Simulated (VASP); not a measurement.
# LiCa (Pm-3m) in VASP: single point with PBEsol

Aim: the single point of LiCa with PBEsol.

Program: VASP 6.6.1. These are calculated values, not measurements. Logs are shortened: lines on timing, memory, paths and dates and some standing lists are left out, and cuts for length are marked.

## 1. The structure

It takes space group Pm-3m (No. 221, cubic). The conventional cell has a = 3.912 Å, b = 3.912 Å, c = 3.912 Å, α = 90.00°, β = 90.00°, γ = 90.00°. Ca (site symmetry m-3m) has 8 Li at 3.39 Å as nearest neighbours. Li (site symmetry m-3m) is surrounded by 8 Ca at 3.39 Å.

The cell was built by a generator and needn't be a form met in nature.

## 2. Single point, PBEsol

File INCAR:

```
PREC = Accurate
ENCUT = 520
EDIFF = 1E-6
ISMEAR = 0
SIGMA = 0.1
LREAL = F
LASPH = T
NELM = 100
ALGO = Normal
ISIF = 2
LWAVE = F
LCHARG = F
GGA = PS
NBANDS = 14
```

File KPOINTS:

```
Automatic mesh
0
Gamma
  6 6 6
```

File POSCAR:

```
LiCa
1.0
    3.9116025300      0.0000000000      0.0000000000
    0.0000000000      3.9116025300      0.0000000000
    0.0000000000      0.0000000000      3.9116025300
Ca Li
1 1
Direct
    0.0000000000      0.0000000000      0.0000000000
    0.5000000000      0.5000000000      0.5000000000
```

Potentials or basis: VASP PAW PBE potentials, release 64 (Ca_sv, Li_sv).

Launch:

```
cat potpaw_PBE.64/Ca_sv/POTCAR potpaw_PBE.64/Li_sv/POTCAR > POTCAR
mpirun -np 1 vasp_std > vasp.out
```

OUTCAR:

```text
PREC = Accurate
   ENCUT = 520
   EDIFF = 1E-6
   ISMEAR = 0
   LREAL = F
   LASPH = T
   NELM = 100
   ISIF = 2
   GGA = PS

 ion  position               nearest neighbor table
   1  0.000  0.000  0.000-
   2  0.500  0.500  0.500-

  LATTYP: Found a simple cubic cell.
 ALAT       =     3.9116025300

  Lattice vectors:

 A1 = (   3.9116025300,   0.0000000000,   0.0000000000)
 A2 = (   0.0000000000,   3.9116025300,   0.0000000000)
 A3 = (   0.0000000000,   0.0000000000,   3.9116025300)

Analysis of symmetry for initial positions (statically):
=====================================================================
 Subroutine PRICEL returns:
 Original cell was already a primitive cell.

 Routine SETGRP: Setting up the symmetry group for a
 simple cubic supercell.

 Subroutine GETGRP returns: Found 48 space group operations
 (whereof 48 operations were pure point group operations)
 out of a pool of 48 trial point group operations.

The static configuration has the point symmetry O_h .

Analysis of symmetry for dynamics (positions and initial velocities):
=====================================================================
 Subroutine PRICEL returns:
 Original cell was already a primitive cell.

 Routine SETGRP: Setting up the symmetry group for a
 simple cubic supercell.

 Subroutine GETGRP returns: Found 48 space group operations
 (whereof 48 operations were pure point group operations)
 out of a pool of 48 trial point group operations.

The dynamic configuration has the point symmetry O_h .

 Subroutine INISYM returns: Found 48 space group operations
 (whereof 48 operations are pure point group operations),
 and found     1 'primitive' translations

----------------------------------------------------------------------------------------

                                     Primitive cell

  volume of cell :      59.8500

  direct lattice vectors                    reciprocal lattice vectors
     3.911602530  0.000000000  0.000000000     0.255649697  0.000000000  0.000000000
     0.000000000  3.911602530  0.000000000     0.000000000  0.255649697  0.000000000
     0.000000000  0.000000000  3.911602530     0.000000000  0.000000000  0.255649697

  length of vectors
     3.911602530  3.911602530  3.911602530     0.255649697  0.255649697  0.255649697

  position of ions in fractional coordinates (direct lattice)
     0.000000000  0.000000000  0.000000000
     0.500000000  0.500000000  0.500000000

  ion indices of the primitive-cell ions
   primitive index   ion index
                 1           1
                 2           2

----------------------------------------------------------------------------------------

 KPOINTS: Automatic mesh

Automatic generation of k-mesh.
 Grid dimensions read from file:
 generate k-points for:    6    6    6

 Generating k-lattice:

  Cartesian coordinates                     Fractional coordinates (reciprocal lattice)
     0.042608283  0.000000000  0.000000000     0.166666667  0.000000000  0.000000000
     0.000000000  0.042608283  0.000000000     0.000000000  0.166666667  0.000000000
     0.000000000  0.000000000  0.042608283     0.000000000  0.000000000  0.166666667

  Length of vectors
     0.042608283  0.042608283  0.042608283

  Shift w.r.t. Gamma in fractional coordinates (k-lattice)
     0.000000000  0.000000000  0.000000000

 Subroutine IBZKPT returns following result:
 ===========================================

 Found     20 irreducible k-points:

 Following reciprocal coordinates:
            Coordinates               Weight
  0.000000  0.000000  0.000000      1.000000
  0.166667  0.000000  0.000000      6.000000
  0.333333  0.000000  0.000000      6.000000
  0.500000  0.000000  0.000000      3.000000
  0.166667  0.166667  0.000000     12.000000
  0.333333  0.166667  0.000000     24.000000
[... 12 lines left out ...]
  0.500000  0.500000  0.333333      6.000000
  0.500000  0.500000  0.500000      1.000000
   k-points           NKPTS =     20   k-points in BZ     NKDIM =     20   number of bands    NBANDS=     14
   number of dos      NEDOS =    301   number of ions     NIONS =      2
   total plane-waves  NPLWV =  27000
   dimension x,y,z NGX =    30 NGY =   30 NGZ =   30
   dimension x,y,z NGXF=    60 NGYF=   60 NGZF=   60
   ions per type =               1   1
   NGX,Y,Z   is equivalent  to a cutoff of  12.75, 12.75, 12.75 a.u.
   NGXF,Y,Z  is equivalent  to a cutoff of  25.50, 25.50, 25.50 a.u.
 SYSTEM =  unknown system
   PREC   = accura    normal or accurate (medium, high low for compatibility)
   ISTART =      0    job   : 0-new  1-cont  2-samecut
   ICHARG =      2    charge: 1-file 2-atom 10-const
   ISPIN  =      1    spin polarized calculation?
   LNONCOLLINEAR =      F non collinear calculations
   LSORBIT =      F    spin-orbit coupling
   LASPH  =      T    aspherical Exc in radial PAW
   ENCUT  =  520.0 eV  38.22 Ry    6.18 a.u.   7.27  7.27  7.27*2*pi/ulx,y,z
   NELM   =    100;   NELMIN=  2; NELMDL= -5     # of ELM steps
   EDIFF  = 0.1E-05   stopping-criterion for ELM
   LREAL  =      F    real-space projection
   EDIFFG = 0.1E-04   stopping-criterion for IOM
   NSW    =      0    number of steps for IOM
   IBRION =     -1    ionic relax: 0-MD 1-quasi-New 2-CG
   NFREE  =      0    steps in history (QN), initial steepest desc. (CG)
   ISIF   =      2    stress and relaxation
   ISYM   =      2    0-nonsym 1-usesym 2-fastsym
   POTIM  = 0.5000    time-step for ionic-motion
   TEBEG  =    0.0;   TEEND  =   0.0 temperature during run
   PSTRESS=    0.0 pullay stress
   NELECT =      13.0000    total number of electrons
   NUPDOWN=      -1.0000    fix difference up-down
   EMIN   =  10.00;   EMAX   =-10.00  energy-range for DOS
   EFERMI =   0.00;   METHOD = LEGACY
   ISMEAR =     0;   SIGMA  =   0.10  broadening in eV -4-tet -1-fermi 0-gaus
   EFERMI_NEDOS =   21; number of points for ismear=-14 and -15
   IALGO  =     38    algorithm
   IMIX   =      4    mixing-type and parameters
     AMIX     =   0.40;   BMIX     =  1.00
     AMIX_MAG =   1.60;   BMIX_MAG =  1.00
  volume/ion in A,a.u.               =      29.93       201.94
  Fermi-wavevector in a.u.,A,eV,Ry     =   0.984089  1.859659 13.176317  0.968432
  Thomas-Fermi vector in A             =   2.115296
   LORBIT       =      0    0 simple, 1 ext, 2 COOP (PROOUT), +10 PAW based schemes
   GGA     = PS    functional components
   LHFCALC =     F    Hartree Fock is set to
   AEXX    =    0.0000 exact exchange contribution
   IVDW    =     0    specifies the selected vdW correction
   LEPSILON=     F    determine dielectric tensor
   LRPA    =     F    only Hartree local field effects (RPA)
 non-spin polarized calculation
 Gauss-broadening in eV      SIGMA  =   0.10
  energy-cutoff  :      520.00
  volume of cell :       59.85
 maximum number of plane-waves:      1640
 NGX is ok and might be reduce to    30
   NGX = 15   NGY = 15   NGZ = 15

 number of electron      12.9999995 magnetization

 Free energy of the ion-electron system (eV)
  ---------------------------------------------------
  ext. energy  EPLUGINS =         0.00000000
  ---------------------------------------------------
  free energy    TOTEN  =        -4.07333810 eV

  energy without entropy =       -4.06199134  energy(sigma->0) =       -4.06766472

 E-fermi :   1.6439     XC(G=0):  -7.6794

 val. band max:        1.5648442702   @ k =   0.5000   0.5000   0.3333
 cond. band min:       1.6696059850   @ k =   0.5000   0.5000   0.5000
 fundamental gap:      0.1047617148
 Fermi energy:         1.6439008465

 k-point     1 :       0.0000    0.0000    0.0000
  band No.  band energies     occupation
      1     -44.1793      2.00000
      2     -40.0784      2.00000
      3     -21.1142      2.00000
      4     -21.1142      2.00000
      5     -21.1142      2.00000
      6      -2.3085      2.00000
      7       2.7219      0.00000
      8       2.7219      0.00000
      9       5.3562      0.00000
     10       5.3562      0.00000
     11       5.3562      0.00000
     12       6.1671      0.00000
     13       6.1671      0.00000
     14       6.1671      0.00000

 k-point     2 :       0.1667    0.0000    0.0000
  band No.  band energies     occupation
      1     -44.1794      2.00000
      2     -40.0772      2.00000
      3     -21.1335      2.00000
      4     -21.1126      2.00000
      5     -21.1126      2.00000
      6      -2.0350      2.00000
      7       2.4254      0.00000
      8       2.8395      0.00000
      9       4.7655      0.00000
     10       4.7655      0.00000
     11       5.3841      0.00000
     12       5.7888      0.00000
     13       6.9903      0.00000
     14       6.9903      0.00000

 k-point     3 :       0.3333    0.0000    0.0000
  band No.  band energies     occupation
      1     -44.1792      2.00000
      2     -40.0749      2.00000
      3     -21.1718      2.00000
      4     -21.1093      2.00000
      5     -21.1093      2.00000
      6      -1.2723      2.00000
      7       1.4028      1.99935
      8       3.1046      0.00000
      9       4.1932      0.00000
     10       4.1932      0.00000
     11       5.4411      0.00000
     12       5.7858      0.00000
     13       8.3209      0.00000
     14       8.3209      0.00000
[... 256 lines left out ...]
 k-point    19 :       0.5000    0.5000    0.3333
  band No.  band energies     occupation
      1     -44.1786      2.00000
      2     -40.0657      2.00000
      3     -21.1756      2.00000
      4     -21.1756      2.00000
      5     -21.1555      2.00000
      6       1.5648      1.73645
      7       1.7162      0.30665
      8       1.7162      0.30665
      9       3.8127      0.00000
     10       4.8568      0.00000
     11       4.8568      0.00000
     12       6.0230      0.00000
     13       6.5421      0.00000
     14       6.8124      0.00000

 k-point    20 :       0.5000    0.5000    0.5000
  band No.  band energies     occupation
      1     -44.1786      2.00000
      2     -40.0645      2.00000
      3     -21.1734      2.00000
      4     -21.1734      2.00000
      5     -21.1734      2.00000
      6       1.6696      0.71621
      7       1.6696      0.71621
      8       1.6696      0.71621
      9       5.0142      0.00000
     10       5.0142      0.00000
     11       5.0142      0.00000
     12       6.0362      0.00000
     13       6.0362      0.00000
     14       6.3997      0.00000

------------------------ aborting loop because EDIFF is reached ----------------------------------------

  FORCE on cell =-STRESS in cart. coord.  units (eV):
  Direction    XX          YY          ZZ          XY          YZ          ZX
  --------------------------------------------------------------------------------------
  -------------------------------------------------------------------------------------
  Total        0.0933470      0.0933470      0.0933470      0.0000000      0.0000000     -0.0000000
  in kB        2.4988871      2.4988871      2.4988871      0.0000000      0.0000000     -0.0000000
  external PRESSURE =       2.4988871 kB  Pullay stress =       0.0000000 kB

 VOLUME and BASIS-vectors are now :
 -----------------------------------------------------------------------------
  energy-cutoff  :      520.00
  volume of cell :       59.85
      direct lattice vectors                 reciprocal lattice vectors
     3.911602530  0.000000000  0.000000000     0.255649697  0.000000000  0.000000000
     0.000000000  3.911602530  0.000000000     0.000000000  0.255649697  0.000000000
     0.000000000  0.000000000  3.911602530     0.000000000  0.000000000  0.255649697

 POSITION                                       TOTAL-FORCE (eV/Angst)
 -----------------------------------------------------------------------------------
      0.00000      0.00000      0.00000         0.000000      0.000000      0.000000
      1.95580      1.95580      1.95580         0.000000      0.000000      0.000000
 -----------------------------------------------------------------------------------
    total drift:                                0.000000      0.000000      0.000000

  FREE ENERGIE OF THE ION-ELECTRON SYSTEM (eV)
  ---------------------------------------------------
  free  energy   TOTEN  =        -4.0733380956 eV

  energy  without entropy=       -4.0619913370  energy(sigma->0) =       -4.06766472
```

Wall time 13 s (1 thread of Intel Xeon Platinum 8259CL at 2.50GHz (Skylake/Cascade Lake), shared host); peak memory 0.17 GiB.

What came out:

* Free energy: -4.0733 eV
* Band gap on the k mesh: none (metal or under the smearing width)

Levels at points of the mesh, in eV from the Fermi level:
```tsv
k point	band 3	band 4	band 5	band 6	band 7	band 8	band 9	band 10
(0.00, 0.00, 0.00)	-22.76	-22.76	-22.76	-3.95	1.08	1.08	3.71	3.71
(0.50, 0.00, 0.00)	-22.83	-22.75	-22.75	-2.09	-1.25	1.61	2.34	2.34
(0.50, 0.50, 0.00)	-22.83	-22.83	-22.75	-0.35	0.20	0.20	0.57	2.90
(0.50, 0.50, 0.50)	-22.82	-22.82	-22.82	0.03	0.03	0.03	3.37	3.37
```

Caveat: the cutoff is under 1.25 times the usual one of these potentials, so pressure, stress and relaxed cells hold a basis-set (Pulay) error; the PAW data sets were made with another functional, which shifts forces and pressure a little.
